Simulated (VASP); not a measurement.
Method: PBE GGA, VASP's PBE PAW potentials (set 64) (plane waves; VASP).

VASP input:

POSCAR:
```
MoSe2
1
    1.6610400941    -2.8770062693     0.0000000000
    1.6610400941     2.8770062693     0.0000000000
    0.0000000000     0.0000000000    15.0361471233
Mo Se
2 4
Direct
  0.3333330000   0.6666670000   0.2500000000
  0.6666670000   0.3333330000   0.7500000000
  0.3333330000   0.6666670000   0.8611254263
  0.6666670000   0.3333330000   0.3611254263
  0.6666670000   0.3333330000   0.1388745737
  0.3333330000   0.6666670000   0.6388745737
```

**KPOINTS**
```
k-points along high-symmetry lines
10
Line-mode
Reciprocal
  0.000000   0.000000   0.000000 ! GAMMA
 -0.000000   0.500000   0.000000 ! M

 -0.000000   0.500000   0.000000 ! M
 -0.333333   0.666667   0.000000 ! K

 -0.333333   0.666667   0.000000 ! K
  0.000000   0.000000   0.000000 ! GAMMA

  0.000000   0.000000   0.000000 ! GAMMA
  0.000000   0.000000   0.500000 ! A

  0.000000   0.000000   0.500000 ! A
 -0.000000   0.500000   0.500000 ! L

 -0.000000   0.500000   0.500000 ! L
 -0.333333   0.666667   0.500000 ! H

 -0.333333   0.666667   0.500000 ! H
  0.000000   0.000000   0.500000 ! A

 -0.000000   0.500000   0.500000 ! L
 -0.000000   0.500000   0.000000 ! M

 -0.333333   0.666667   0.500000 ! H
 -0.333333   0.666667   0.000000 ! K
```

### INCAR
```
# general
SYSTEM  = MoSe2
PREC    = Accurate
ENCUT   = 520
LREAL   = F
LASPH   = T
ICHARG  = 11

# electronic loop
EDIFF   = 1E-7   # SCF stop (eV)
NELM    = 100
ALGO    = Normal   # blocked Davidson
LMAXMIX = 4

# smearing
ISMEAR  = 0
SIGMA   = 0.05   # width (eV)

# functional
GGA     = PE

# output
LWAVE   = F
LCHARG  = F
LORBIT  = 11   # lm-projected
```

POTCAR, in this order: Mo_sv Se (PBE.64 set). Program: vasp_std. Read from the step before: CHGCAR.

Output of the run:

### OSZICAR
```
       N       E                     dE             d eps       ncg     rms          rms(c)
DAV:   1     0.432545459191E+03    0.43255E+03   -0.28903E+04  6532   0.152E+03
DAV:   2    -0.145573070944E+02   -0.44710E+03   -0.43732E+03  6989   0.368E+02
DAV:   3    -0.385502644849E+02   -0.23993E+02   -0.23581E+02  7137   0.721E+01
DAV:   4    -0.391858718945E+02   -0.63561E+00   -0.63356E+00  7073   0.110E+01
DAV:   5    -0.392022785409E+02   -0.16407E-01   -0.16395E-01  7608   0.160E+00
DAV:   6    -0.392026303247E+02   -0.35178E-03   -0.35169E-03  7222   0.215E-01
DAV:   7    -0.392026398841E+02   -0.95594E-05   -0.95578E-05  7675   0.290E-02
DAV:   8    -0.392026400677E+02   -0.18361E-06   -0.18357E-06  6670   0.408E-03
DAV:   9    -0.392026400737E+02   -0.60472E-08   -0.60658E-08  4858   0.677E-04
   1 F= -.39202640E+02 E0= -.39202640E+02  d E =-.849023E-30
```

OUTCAR:
```
 val. band max:        4.2850262274   @ k =  -0.3333   0.6667   0.0000

 cond. band min:       5.6911785236   @ k =  -0.1852   0.3704   0.0000



 k-point     1 :       0.0000    0.0000    0.0000
  band No.  band energies     occupation
      1     -56.5790      2.00000
      2     -56.5790      2.00000
      3     -30.7204      2.00000
      4     -30.7204      2.00000
      5     -30.5617      2.00000
      6     -30.5617      2.00000
      7     -30.5617      2.00000
      8     -30.5617      2.00000
      9      -9.8974      2.00000
     10      -9.8624      2.00000
     11      -8.9146      2.00000
     12      -8.8586      2.00000
     13      -1.2328      2.00000
     14      -0.9550      2.00000
     15       2.0292      2.00000
     16       2.1432      2.00000
     17       2.1432      2.00000
     18       2.1446      2.00000
     19       2.1446      2.00000
     20       2.9162      2.00000
     21       3.1132      2.00000
     22       3.1133      2.00000
     23       3.1175      2.00000
     24       3.1175      2.00000
     25       3.7969      2.00000
     26       4.2645      2.00000
     27       7.0823      0.00000
     28       7.0874      0.00000
     29       7.0903      0.00000
     30       7.0944      0.00000
     31       7.3168      0.00000

 k-point     2 :       0.0000    0.0556    0.0000
  band No.  band energies     occupation
      1     -56.5783      2.00000
      2     -56.5783      2.00000
      3     -30.7189      2.00000
      4     -30.7189      2.00000
      5     -30.5690      2.00000
      6     -30.5690      2.00000
      7     -30.5634      2.00000
      8     -30.5634      2.00000
      9      -9.8563      2.00000
     10      -9.8213      2.00000
     11      -8.8917      2.00000
     12      -8.8364      2.00000
     13      -1.1811      2.00000
     14      -0.9036      2.00000
     15       1.9414      2.00000
     16       2.0318      2.00000
     17       2.0338      2.00000
     18       2.1846      2.00000
...
```

The density is held fixed in this step, so its total energy and stress have no physical meaning. Without a dispersion term in the relaxation, distances and binding between the weakly bound layers, chains or molecules are unreliable, and so is what depends on them.

The compound is MoSe2 in the 2H layered structure. It was relaxed first, which changed the volume by +19 %.
